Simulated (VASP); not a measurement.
Method: MS2 meta-GGA, VASP's PBE PAW potentials (set 64) (plane waves; VASP 6.6.1).

The input files of a VASP run:

INCAR:
```
# general
SYSTEM =Yb
PREC   =Accurate
ENCUT  =520
LREAL  =.False.
LASPH  =.True.   # aspherical one-centre terms

# electronic loop
EDIFF  =1E-6   # SCF stop (eV)
NELM   =100
ALGO   =Normal   # blocked Davidson
LMAXMIX=6   # l cut-off of mixed one-centre charges
LMIXTAU=.True.

# smearing
ISMEAR =1   # Methfessel-Paxton
SIGMA  =0.1   # width (eV)

# functional
METAGGA=MS2

# ions
IBRION =2
NSW    =60
ISIF   =3
EDIFFG =-0.01

# output
LWAVE  =.False.
LCHARG =.False.
```

### POSCAR
```
Yb
1
    0.0000000000     2.7400000000     2.7400000000
    2.7400000000     0.0000000000     2.7400000000
    2.7400000000     2.7400000000     0.0000000000
Yb
1
Direct
  0.0000000000   0.0000000000   0.0000000000
```

File KPOINTS:
```
Automatic
0
G
  10 10 10
0 0 0
```

POTCAR, in this order: Yb_2 (PBE.64 set). Program: vasp_std.

Output

### OUTCAR
```
 ion  position               nearest neighbor table
   1  0.000  0.000  0.000-
  LATTYP: Found a face centered cubic cell.
 ALAT       =     5.4800000000
 Subroutine PRICEL returns:
 Original cell was already a primitive cell.
 Subroutine GETGRP returns: Found 48 space group operations
The static configuration has the point symmetry O_h .
The dynamic configuration has the point symmetry O_h .
 Subroutine INISYM returns: Found 48 space group operations
 Subroutine IBZKPT returns following result:
 Found     47 irreducible k-points:

 Following reciprocal coordinates:
            Coordinates               Weight
  0.000000  0.000000  0.000000      1.000000
  0.100000  0.000000  0.000000      8.000000
  0.200000  0.000000  0.000000      8.000000
  0.300000  0.000000  0.000000      8.000000
  0.400000  0.000000  0.000000      8.000000
  0.500000  0.000000  0.000000      4.000000
  0.100000  0.100000  0.000000      6.000000
  0.200000  0.100000  0.000000     24.000000
  0.300000  0.100000  0.000000     24.000000
  0.400000  0.100000  0.000000     24.000000
  0.500000  0.100000  0.000000     24.000000
 -0.400000  0.100000  0.000000     24.000000
 -0.300000  0.100000  0.000000     24.000000
 -0.200000  0.100000  0.000000     24.000000
 -0.100000  0.100000  0.000000     12.000000
  0.200000  0.200000  0.000000      6.000000
  0.300000  0.200000  0.000000     24.000000
  0.400000  0.200000  0.000000     24.000000
  0.500000  0.200000  0.000000     24.000000
 -0.400000  0.200000  0.000000     24.000000
 -0.300000  0.200000  0.000000     24.000000
 -0.200000  0.200000  0.000000     12.000000
  0.300000  0.300000  0.000000      6.000000
  0.400000  0.300000  0.000000     24.000000
  0.500000  0.300000  0.000000     24.000000
...
```

### OSZICAR
```
       N       E                     dE             d eps       ncg     rms          rms(c)
DAV:   1     0.211603321322E+02    0.21160E+02   -0.48266E+03   752   0.975E+02
DAV:   2     0.162047264438E+02   -0.49556E+01   -0.49498E+01   904   0.594E+01
DAV:   3     0.161519341387E+02   -0.52792E-01   -0.52332E-01  1168   0.739E+00
DAV:   4     0.161517772673E+02   -0.15687E-03   -0.15687E-03   992   0.311E-01
DAV:   5     0.161517770432E+02   -0.22410E-06   -0.22402E-06  1128   0.119E-02    0.931E+00
DAV:   6     0.146900343867E+02   -0.14617E+01   -0.21197E+00   752   0.138E+01    0.385E+00
DAV:   7     0.145606725222E+02   -0.12936E+00   -0.14858E-01   752   0.440E+00    0.130E+00
DAV:   8     0.146870731726E+02    0.12640E+00   -0.16349E-01   752   0.417E+00    0.315E-01
DAV:   9     0.146080720783E+02   -0.79001E-01   -0.50023E-02   752   0.151E+00    0.157E-01
DAV:  10     0.146807100697E+02    0.72638E-01   -0.10878E-01   760   0.322E+00    0.175E-01
DAV:  11     0.146025850320E+02   -0.78125E-01   -0.15687E-01   760   0.283E+00    0.226E-01
DAV:  12     0.146069491926E+02    0.43642E-02   -0.12045E-03   912   0.340E-01    0.242E-01
DAV:  13     0.146018269744E+02   -0.51222E-02   -0.98569E-04   760   0.308E-01    0.793E-02
DAV:  14     0.146018593858E+02    0.32411E-04   -0.13281E-05  1088   0.325E-02    0.572E-02
DAV:  15     0.146019819010E+02    0.12252E-03   -0.31298E-05   752   0.474E-02    0.170E-02
DAV:  16     0.146020243857E+02    0.42485E-04   -0.81622E-05   768   0.943E-02    0.571E-02
DAV:  17     0.146019968170E+02   -0.27569E-04   -0.21454E-05   768   0.406E-02    0.514E-02
DAV:  18     0.146019936467E+02   -0.31704E-05   -0.14117E-06   936   0.110E-02    0.427E-02
DAV:  19     0.146019953533E+02    0.17066E-05   -0.29579E-06   752   0.131E-02    0.288E-02
DAV:  20     0.146019899886E+02   -0.53647E-05   -0.78551E-07   824   0.875E-03    0.172E-02
DAV:  21     0.146019898438E+02   -0.14481E-06   -0.15294E-06   752   0.862E-03
   1 F= 0.14601990E+02 E0= 0.14602183E+02  d E =0.146020E+02
       N       E                     dE             d eps       ncg     rms          rms(c)
DAV:   1     0.145070515008E+02   -0.94938E-01   -0.15623E+00   752   0.105E+01    0.129E+00
DAV:   2     0.145624536691E+02    0.55402E-01   -0.48555E-02   784   0.203E+00    0.755E-01
DAV:   3     0.145860664976E+02    0.23613E-01   -0.67395E-02   848   0.217E+00    0.251E-01
DAV:   4     0.145859596706E+02   -0.10683E-03   -0.13925E-03   760   0.383E-01    0.105E-01
DAV:   5     0.145858229479E+02   -0.13672E-03   -0.19521E-04   928   0.175E-01    0.847E-03
DAV:   6     0.145853308615E+02   -0.49209E-03   -0.63093E-04   752   0.348E-01    0.325E-02
DAV:   7     0.145857373197E+02    0.40646E-03   -0.25643E-04   752   0.206E-01    0.383E-03
DAV:   8     0.145857247137E+02   -0.12606E-04   -0.51851E-06   880   0.315E-02    0.110E-03
DAV:   9     0.145857206877E+02   -0.40260E-05   -0.89748E-07   520   0.120E-02    0.129E-03
DAV:  10     0.145857210790E+02    0.39131E-06   -0.12191E-07   376   0.456E-03
   2 F= 0.14585721E+02 E0= 0.14585816E+02  d E =-.162688E-01
       N       E                     dE             d eps       ncg     rms          rms(c)
DAV:   1     0.145592810164E+02   -0.26440E-01   -0.45788E-01   752   0.572E+00    0.698E-01
DAV:   2     0.145749575980E+02    0.15677E-01   -0.13837E-02   784   0.110E+00    0.410E-01
DAV:   3     0.145817619892E+02    0.68044E-02   -0.19732E-02   832   0.117E+00    0.139E-01
DAV:   4     0.145816134796E+02   -0.14851E-03   -0.27736E-04   752   0.182E-01    0.848E-02
DAV:   5     0.145816776281E+02    0.64149E-04   -0.96212E-05   928   0.896E-02    0.543E-03
DAV:   6     0.145816308843E+02   -0.46744E-04   -0.10937E-04   752   0.149E-01    0.108E-02
DAV:   7     0.145816408912E+02    0.10007E-04   -0.37479E-05   752   0.834E-02    0.932E-04
DAV:   8     0.145816393570E+02   -0.15342E-05   -0.70970E-07   608   0.967E-03    0.706E-04
DAV:   9     0.145816397083E+02    0.35131E-06   -0.40254E-07   704   0.795E-03
   3 F= 0.14581640E+02 E0= 0.14581791E+02  d E =-.203501E-01
       N       E                     dE             d eps       ncg     rms          rms(c)
DAV:   1     0.144876983770E+02   -0.93941E-01   -0.19056E+00   752   0.117E+01    0.144E+00
DAV:   2     0.145565966929E+02    0.68898E-01   -0.60041E-02   784   0.229E+00    0.843E-01
DAV:   3     0.145853942178E+02    0.28798E-01   -0.82193E-02   840   0.243E+00    0.282E-01
DAV:   4     0.145859758084E+02    0.58159E-03   -0.33295E-03   760   0.510E-01    0.684E-02
DAV:   5     0.145845854308E+02   -0.13904E-02   -0.49241E-04   872   0.227E-01    0.171E-02
DAV:   6     0.145845167109E+02   -0.68720E-04   -0.19588E-04   752   0.195E-01    0.123E-02
DAV:   7     0.145845133847E+02   -0.33262E-05   -0.39350E-05   752   0.860E-02    0.284E-03
DAV:   8     0.145845037884E+02   -0.95964E-05   -0.64159E-06   776   0.217E-02    0.538E-04
DAV:   9     0.145845037440E+02   -0.44326E-07   -0.99647E-07   752   0.109E-02
   4 F= 0.14584504E+02 E0= 0.14584835E+02  d E =-.174861E-01
       N       E                     dE             d eps       ncg     rms          rms(c)
DAV:   1     0.145403986652E+02   -0.44105E-01   -0.90944E-01   752   0.819E+00    0.971E-01
DAV:   2     0.145679905117E+02    0.27592E-01   -0.25621E-02   768   0.152E+00    0.575E-01
DAV:   3     0.145812067807E+02    0.13216E-01   -0.39035E-02   832   0.164E+00    0.191E-01
DAV:   4     0.145814449652E+02    0.23818E-03   -0.44139E-04   776   0.247E-01    0.218E-01
DAV:   5     0.145809542259E+02   -0.49074E-03   -0.88219E-04   904   0.218E-01    0.251E-02
DAV:   6     0.145809014667E+02   -0.52759E-04   -0.12795E-04   752   0.150E-01    0.859E-03
DAV:   7     0.145808890869E+02   -0.12380E-04   -0.76392E-05   752   0.102E-01    0.670E-03
DAV:   8     0.145808980388E+02    0.89519E-05   -0.47985E-06   768   0.193E-02    0.635E-03
DAV:   9     0.145809022345E+02    0.41957E-05   -0.94499E-06   752   0.387E-02    0.104E-03
DAV:  10     0.145809019496E+02   -0.28497E-06   -0.84083E-08   376   0.335E-03
   5 F= 0.14580902E+02 E0= 0.14581125E+02  d E =-.210879E-01
```

File OUTCAR:
```
------------------------ aborting loop because EDIFF is reached ----------------------------------------
  FORCE on cell =-STRESS in cart. coord.  units (eV):
  Direction    XX          YY          ZZ          XY          YZ          ZX
  --------------------------------------------------------------------------------------
  Total       -0.0024766     -0.0024766     -0.0024766      0.0000000      0.0000000     -0.0000000
  in kB       -0.1070386     -0.1070386     -0.1070386      0.0000000      0.0000000     -0.0000000
  external PRESSURE =      -0.1070386 kB  Pullay stress =       0.0000000 kB
  volume of cell :       37.07
      direct lattice vectors                 reciprocal lattice vectors
     0.000000000  2.646474077  2.646474077    -0.188930624  0.188930624  0.188930624
     2.646474077  0.000000000  2.646474077     0.188930624 -0.188930624  0.188930624
     2.646474077  2.646474077 -0.000000000     0.188930624  0.188930624 -0.188930624
 POSITION                                       TOTAL-FORCE (eV/Angst)
 -----------------------------------------------------------------------------------
      0.00000      0.00000     -0.00000         0.000000      0.000000      0.000000
 -----------------------------------------------------------------------------------
    total drift:                               -0.000000     -0.000000     -0.000000
  FREE ENERGIE OF THE ION-ELECTRON SYSTEM (eV)
  ---------------------------------------------------
  free  energy   TOTEN  =        14.5809019496 eV

  energy  without entropy=       14.5815703355  energy(sigma->0) =       14.58112474

 reached required accuracy - stopping structural energy minimisation
```
(Selected blocks of OUTCAR.)

**CONTCAR**
```
Yb
   1.00000000000000
     0.0000000000000000    2.6464740774207165    2.6464740774207165
     2.6464740774207165    0.0000000000000000    2.6464740774207165
     2.6464740774207165    2.6464740774207165   -0.0000000000000000
  Yb
     1
Direct
     0.0000000000000000    0.0000000000000000    0.0000000000000000
```

The 4f electrons are frozen in the core of the lanthanide potential, so the 4f levels are missing from the bands and can't mix with the valence states. In divalent Yb metal this shell is full and carries no moment. Energy and stress use the plane-wave basis of the starting cell.

The crystal is elemental Yb in the fcc structure. This run relaxes it. Symmetry was kept, so distortions that lower it aren't found.
